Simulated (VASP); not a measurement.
Consider the following.

```xyz
2
Lattice="0.0000 2.2731 2.2731 2.2731 0.0000 2.2731 2.2731 2.2731 0.0000" Properties=species:S:1:pos:R:3 pbc="T T T"
B      0.0000     0.0000     0.0000
P      1.1366     1.1366     1.1366
```

The numbers are results of PBE GGA, VASP's PBE PAW potentials (set 64) (plane waves; VASP 6.6.1), not measurements. Settings: 600 eV cut-off, 10×10×10 Γ-centred mesh, Gaussian smearing of 0.050 eV, potentials B P.

Stress in GPa, positive for a compressed cell; the cube axes lie along x, y and z, and the ions stay on their sites.

| strain | σxx | σyy | σzz |
|---|---|---|---|
| none | 0.00 | 0.00 | 0.00 |
| εxx = -1.0 %, εyy = -1.0 %, εzz = -1.0 % | 5.18 | 5.18 | 5.18 |
| εxx = +2.0 %, εyy = +2.0 %, εzz = +2.0 % | -8.59 | -8.59 | -8.59 |
| εxx = +2.0 % | -6.65 | -1.31 | -1.31 |
| εxx = +0.5 %, εyy = +0.5 %, εzz = +0.5 % | -2.35 | -2.35 | -2.35 |
| εxx = +0.5 % | -1.69 | -0.35 | -0.35 |

Problem. Fit C11 and C12 to these rows, and predict the stress for εxx = +2.0 %, εzz = +2.0 %.

Solution. Least squares on Δσ_i = −C11 ε_i − C12 (ε_j + ε_k) over all components shown gives C11 = 328 GPa and C12 = 61 GPa, and so σxx, σyy, σzz = -7.78, -2.43, -7.78 GPa. The run gave -7.61, -2.63, -7.61 GPa; the difference holds the non-linear terms and numerical noise.

Left out are shears, moved atoms, failed runs and, from the fit, strains over 2.5 %.

The compound is BP in the zinc blende structure.
